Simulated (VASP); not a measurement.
A convergence study with VASP on HgTe (zinc blende): a few settings are varied, all else stays as given below, so the limit is that of these other settings. The cell's lengths are 1 % over those of the tabulated start and one atom is moved, so it is off equilibrium.

```
HgTe
1.0
    0.00000     3.26230     3.26230
    3.26230     0.00000     3.26230
    3.26230     3.26230     0.00000
Hg Te
1 1
Direct
  0.00000   0.00000   0.00000
  0.24071   0.25929   0.25929
```

All values below come from PBE GGA, VASP's PBE PAW potentials (set 64) (plane waves; VASP). The last row used: ADDGRID = .TRUE., 500 eV cut-off, 8×8×8 Γ-centred mesh, Gaussian smearing of 0.050 eV, potentials Hg Te.

```csv
setting,E (eV/atom),pressure (GPa),largest force (eV/Å),plane waves
"ADDGRID = unset, ENCUT = 200, PREC = Low",-1.7583,-5.58,0.206,459
"ADDGRID = unset, ENCUT = 200, PREC = Normal",-1.7584,-5.58,0.205,459
"ADDGRID = .TRUE., ENCUT = 200, PREC = Normal",-1.7584,-5.58,0.205,459
"ADDGRID = unset, ENCUT = 200, PREC = Accurate",-1.7550,-5.68,0.208,459
"ADDGRID = .TRUE., ENCUT = 200, PREC = Accurate",-1.7550,-5.68,0.208,459
"ADDGRID = unset, ENCUT = 300, PREC = Low",-1.8059,2.16,0.216,869
"ADDGRID = unset, ENCUT = 300, PREC = Normal",-1.8059,2.16,0.216,869
"ADDGRID = .TRUE., ENCUT = 300, PREC = Normal",-1.8059,2.16,0.216,869
"ADDGRID = unset, ENCUT = 300, PREC = Accurate",-1.8059,2.16,0.216,869
"ADDGRID = .TRUE., ENCUT = 300, PREC = Accurate",-1.8059,2.16,0.216,869
"ADDGRID = unset, ENCUT = 400, PREC = Low",-1.8066,2.40,0.217,1283
"ADDGRID = unset, ENCUT = 400, PREC = Normal",-1.8066,2.40,0.216,1283
"ADDGRID = .TRUE., ENCUT = 400, PREC = Normal",-1.8066,2.40,0.216,1283
"ADDGRID = unset, ENCUT = 400, PREC = Accurate",-1.8066,2.40,0.216,1283
"ADDGRID = .TRUE., ENCUT = 400, PREC = Accurate",-1.8066,2.40,0.216,1283
"ADDGRID = unset, ENCUT = 500, PREC = Low",-1.8068,2.41,0.217,1807
"ADDGRID = unset, ENCUT = 500, PREC = Normal",-1.8066,2.41,0.216,1807
"ADDGRID = .TRUE., ENCUT = 500, PREC = Normal",-1.8066,2.41,0.216,1807
"ADDGRID = unset, ENCUT = 500, PREC = Accurate",-1.8066,2.41,0.216,1807
"ADDGRID = .TRUE., ENCUT = 500, PREC = Accurate",-1.8066,2.41,0.216,1807
```

Left out are rungs that failed or repeat a setting and relaxations that didn't move; long series are thinned to 24 rows.

The compound is HgTe in the zinc blende structure. The cell was not relaxed at this level, it is distorted from the ideal structure.
